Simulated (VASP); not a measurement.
Output of a VASP run:

**OUTCAR**
```
 ion  position               nearest neighbor table
   1  0.000  0.000  0.000-   2 2.57   3 2.57   3 2.57   2 2.57   3 2.57   2 2.57
   2  0.333  0.667  0.252-   1 2.57   1 2.57   1 2.57
   3  0.667  0.333  0.748-   1 2.57   1 2.57   1 2.57
  LATTYP: Found a hexagonal cell.
 ALAT       =     3.6531084983
 C/A-ratio  =     1.5916064931
 Subroutine PRICEL returns:
 Original cell was already a primitive cell.
 Subroutine GETGRP returns: Found 12 space group operations
The static configuration has the point symmetry D_3d.
The dynamic configuration has the point symmetry D_3d.
 Subroutine INISYM returns: Found 12 space group operations
 Subroutine IBZKPT returns following result:
 Found     28 irreducible k-points:

 Following reciprocal coordinates:
            Coordinates               Weight
  0.000000  0.000000  0.000000      1.000000
  0.142857  0.000000  0.000000      6.000000
  0.285714  0.000000  0.000000      6.000000
  0.428571  0.000000  0.000000      6.000000
  0.142857  0.142857  0.000000      6.000000
  0.285714  0.142857  0.000000     12.000000
  0.428571  0.142857  0.000000      6.000000
  0.285714  0.285714  0.000000      6.000000
  0.000000  0.000000  0.250000      2.000000
  0.142857  0.000000  0.250000      6.000000
  0.000000  0.142857  0.250000      6.000000
  0.285714  0.000000  0.250000      6.000000
  0.000000  0.285714  0.250000      6.000000
  0.428571  0.000000  0.250000      6.000000
  0.000000  0.428571  0.250000      6.000000
  0.142857  0.142857  0.250000     12.000000
  0.285714  0.142857  0.250000     12.000000
 -0.142857  0.428571  0.250000     12.000000
  0.428571  0.142857  0.250000     12.000000
  0.285714  0.285714  0.250000     12.000000
  0.000000  0.000000  0.500000      1.000000
  0.142857  0.000000  0.500000      6.000000
  0.285714  0.000000  0.500000      6.000000
  0.428571  0.000000  0.500000      6.000000
  0.142857  0.142857  0.500000      6.000000
  0.285714  0.142857  0.500000     12.000000
  0.428571  0.142857  0.500000      6.000000
  0.285714  0.285714  0.500000      6.000000
   k-points           NKPTS =     28   k-points in BZ     NKDIM =     28   number of bands    NBANDS=     17
   number of dos      NEDOS =    301   number of ions     NIONS =      3
   total plane-waves  NPLWV =  37632
   dimension x,y,z NGX =    28 NGY =   28 NGZ =   48
   dimension x,y,z NGXF=    56 NGYF=   56 NGZF=   96
   ions per type =               1   2
   PREC   = accura    normal or accurate (medium, high low for compatibility)
   ISTART =      0    job   : 0-new  1-cont  2-samecut
   ICHARG =      2    charge: 1-file 2-atom 10-const
   ISPIN  =      1    spin polarized calculation?
   LNONCOLLINEAR =      F non collinear calculations
   LSORBIT =      F    spin-orbit coupling
   INIWAV =      1    electr: 0-lowe 1-rand  2-diag
   ENCUT  =  520.0 eV  38.22 Ry    6.18 a.u.   6.79  6.79 10.81*2*pi/ulx,y,z
   NELM   =    100;   NELMIN=  2; NELMDL= -5     # of ELM steps
   EDIFF  = 0.1E-06   stopping-criterion for ELM
   LREAL  =      F    real-space projection
   NLSPLINE    = F    spline interpolate recip. space projectors
   LMAXMIX     =    4 max onsite mixed and CHGCAR
   VOSKOWN=      0    Vosko Wilk Nusair interpolation
   EDIFFG = -.1E-01   stopping-criterion for IOM
   NSW    =     30    number of steps for IOM
   NBLOCK =      1;   KBLOCK =     30    inner block; outer block
   IBRION =      2    ionic relax: 0-MD 1-quasi-New 2-CG
   NFREE  =      1    steps in history (QN), initial steepest desc. (CG)
   ISIF   =      4    stress and relaxation
   ISYM   =      2    0-nonsym 1-usesym 2-fastsym
   TEIN   =    0.0    initial temperature
   TEBEG  =    0.0;   TEEND  =   0.0 temperature during run
   SMASS  =  -3.00    Nose mass-parameter (am)
   PSTRESS=    0.0 pullay stress
   NELECT =      26.0000    total number of electrons
   EFERMI =   0.00;   METHOD = LEGACY
   ISMEAR =     0;   SIGMA  =   0.05  broadening in eV -4-tet -1-fermi 0-gaus
...
```

OSZICAR:
```
...
   2 F= -.78044210E+01 E0= -.78044210E+01  d E =-.521217E-02
       N       E                     dE             d eps       ncg     rms          rms(c)
DAV:   1    -0.780455754219E+01   -0.13655E-03   -0.38083E-01   954   0.297E+00    0.221E-01
DAV:   2    -0.780625678975E+01   -0.16992E-02   -0.19965E-02  1235   0.961E-01    0.923E-02
DAV:   3    -0.780617086022E+01    0.85930E-04   -0.31051E-04  1169   0.151E-01    0.720E-02
DAV:   4    -0.780614474511E+01    0.26115E-04   -0.15001E-04  1214   0.919E-02    0.320E-02
DAV:   5    -0.780614446220E+01    0.28291E-06   -0.18921E-05  1161   0.408E-02    0.160E-02
DAV:   6    -0.780614436916E+01    0.93043E-07   -0.17783E-06  1420   0.126E-02    0.843E-03
DAV:   7    -0.780614426167E+01    0.10749E-06   -0.68948E-07  1122   0.844E-03    0.486E-03
DAV:   8    -0.780614424014E+01    0.21531E-07   -0.12107E-07   641   0.264E-03
   3 F= -.78061442E+01 E0= -.78061442E+01  d E =-.693544E-02
       N       E                     dE             d eps       ncg     rms          rms(c)
DAV:   1    -0.781309062149E+01   -0.69464E-02   -0.30466E-01   958   0.397E+00    0.489E-01
DAV:   2    -0.780965104609E+01    0.34396E-02   -0.20370E-02  1129   0.157E+00    0.257E-01
DAV:   3    -0.780810521507E+01    0.15458E-02   -0.28875E-03  1322   0.588E-01    0.132E-01
DAV:   4    -0.780784617880E+01    0.25904E-03   -0.59396E-04  1351   0.314E-01    0.410E-02
DAV:   5    -0.780783281461E+01    0.13364E-04   -0.10204E-04  1447   0.106E-01    0.184E-02
DAV:   6    -0.780783287557E+01   -0.60959E-07   -0.18208E-05  1028   0.360E-02    0.630E-03
DAV:   7    -0.780783291977E+01   -0.44200E-07   -0.15713E-06  1205   0.137E-02    0.327E-03
DAV:   8    -0.780783290911E+01    0.10657E-07   -0.12516E-07   635   0.381E-03
   4 F= -.78078329E+01 E0= -.78078329E+01  d E =-.168867E-02
       N       E                     dE             d eps       ncg     rms          rms(c)
DAV:   1    -0.782287623666E+01   -0.15043E-01   -0.86116E-01   957   0.667E+00    0.821E-01
DAV:   2    -0.781333388237E+01    0.95424E-02   -0.57465E-02  1130   0.245E+00    0.433E-01
DAV:   3    -0.780894600063E+01    0.43879E-02   -0.81369E-03  1256   0.882E-01    0.222E-01
DAV:   4    -0.780822465456E+01    0.72135E-03   -0.15801E-03  1345   0.520E-01    0.750E-02
DAV:   5    -0.780818440758E+01    0.40247E-04   -0.27471E-04  1446   0.178E-01    0.356E-02
DAV:   6    -0.780818424270E+01    0.16488E-06   -0.52864E-05  1042   0.579E-02    0.111E-02
DAV:   7    -0.780818424797E+01   -0.52696E-08   -0.49622E-06  1141   0.241E-02    0.546E-03
DAV:   8    -0.780818422454E+01    0.23438E-07   -0.62951E-07  1192   0.716E-03
   5 F= -.78081842E+01 E0= -.78081842E+01  d E =-.203998E-02
       N       E                     dE             d eps       ncg     rms          rms(c)
DAV:   1    -0.781060654029E+01   -0.24223E-02   -0.12843E-01   957   0.258E+00    0.321E-01
DAV:   2    -0.780918532857E+01    0.14212E-02   -0.85462E-03  1138   0.107E+00    0.167E-01
DAV:   3    -0.780853782825E+01    0.64750E-03   -0.11821E-03  1239   0.378E-01    0.872E-02
DAV:   4    -0.780842433270E+01    0.11350E-03   -0.25076E-04  1341   0.198E-01    0.249E-02
DAV:   5    -0.780841919017E+01    0.51425E-05   -0.46291E-05  1429   0.689E-02    0.104E-02
DAV:   6    -0.780841910781E+01    0.82360E-07   -0.71034E-06  1027   0.249E-02    0.397E-03
DAV:   7    -0.780841914306E+01   -0.35257E-07   -0.54939E-07  1164   0.874E-03
   6 F= -.78084191E+01 E0= -.78084191E+01  d E =-.227490E-02
```

**OUTCAR**
```
------------------------ aborting loop because EDIFF is reached ----------------------------------------
  FORCE on cell =-STRESS in cart. coord.  units (eV):
  Direction    XX          YY          ZZ          XY          YZ          ZX
  --------------------------------------------------------------------------------------
  Total        0.3432532      0.3432532      0.3536016      0.0000000      0.0000000      0.0000000
  in kB        8.1841034      8.1841051      8.4308385      0.0000000      0.0000000      0.0000000
  external PRESSURE =       8.2663490 kB  Pullay stress =       0.0000000 kB
  volume of cell :       67.20
      direct lattice vectors                 reciprocal lattice vectors
     1.838310882 -3.184048171  0.000000000     0.271988816 -0.157032800  0.000000000
     1.838310882  3.184048171 -0.000000000     0.271988816  0.157032800 -0.000000000
     0.000000000  0.000000000  5.740179120     0.000000000  0.000000000  0.174210592
  FREE ENERGIE OF THE ION-ELECTRON SYSTEM (eV)
  ---------------------------------------------------
  free  energy   TOTEN  =        -7.8084191431 eV

  energy  without entropy=       -7.8084191431  energy(sigma->0) =       -7.80841914

 reached required accuracy - stopping structural energy minimisation
```
(Selected blocks of OUTCAR.)

**POSCAR**
```
SnS2
1
    1.8265541268    -3.1636848329     0.0000000000
    1.8265541268     3.1636848329     0.0000000000
    0.0000000000    -0.0000000000     5.8143112057
Sn S
1 2
Direct
  1.0000000000   0.0000000000   0.0000000000
  0.3333330000   0.6666670000   0.2524743180
  0.6666670000   0.3333330000   0.7475256820
```

Task: Reconstruct the remaining input files.

Result: Several could match; the one computed here: the input of the run itself, rev-vdW-DF2, plane waves, VASP's PBE PAW potentials (set 64).

KPOINTS:
```
kpoints
0
Gamma
7 7 4
0 0 0
```

**INCAR**
```
# general
SYSTEM    =  SnS2
PREC      =  Accurate
ENCUT     =  520   # plane-wave cut-off (eV)
LREAL     =  .False.
LASPH     =  .True.   # aspherical one-centre terms

# electronic loop
EDIFF     =  1E-7
NELM      =  100   # most electronic steps
ALGO      =  Normal   # blocked Davidson
LMAXMIX   =  4   # l cut-off of mixed one-centre charges

# smearing
ISMEAR    =  0   # Gaussian
SIGMA     =  0.05

# functional
GGA       =  MK
LUSE_VDW  =  .True.
AGGAC     =  0.0
PARAM1    =  0.1234568
PARAM2    =  0.7114
ZAB_VDW   =  -1.8867

# ions
IBRION    =  2   # conjugate gradients
NSW       =  30   # most ionic steps
ISIF      =  4   # ions and shape, fixed volume
EDIFFG    =  -0.01   # ionic stop

# output
LWAVE     =  .False.
LCHARG    =  .False.
```

POTCAR, in this order: Sn_d S (PBE.64 set). Program: vasp_std.

The compound is SnS2 in the 1T layered structure. This cell is one point of a volume scan, at 0.97 of the reference volume. Symmetry was kept, so distortions that lower it aren't found.
